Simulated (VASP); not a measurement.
These are PBE GGA with D3 dispersion (Becke-Johnson damping), VASP's PBE PAW potentials (set 64) (plane waves; VASP) values and carry that method's errors. For the first row: Run with 520 eV cut-off, 10×10×10 Γ-centred mesh, first-order Methfessel-Paxton smearing of 0.10 eV, potentials Hg Te.

| system | energy (eV/atom) |
|---|---|
| HgTe (zinc blende) | -2.1601 |
| Hg atom | -0.0110 |
| Te atom | -0.7241 |

Atoms are spin-polarised in a large box without symmetry, with the spin fixed by Hund's rule, and may not be in the lowest state of each functional; no zero-point energy is added.  Spin-orbit coupling is left out, which shifts such energies by up to tenths of an eV for the heavy elements here.

### Question
What is the cohesive energy per atom of HgTe?

### Answer
The references average (1×(-0.0110) + 1×(-0.7241))/2 = -0.3675 eV, so the cohesive energy is -0.3675 − (-2.1601) = 1.793 eV/atom.
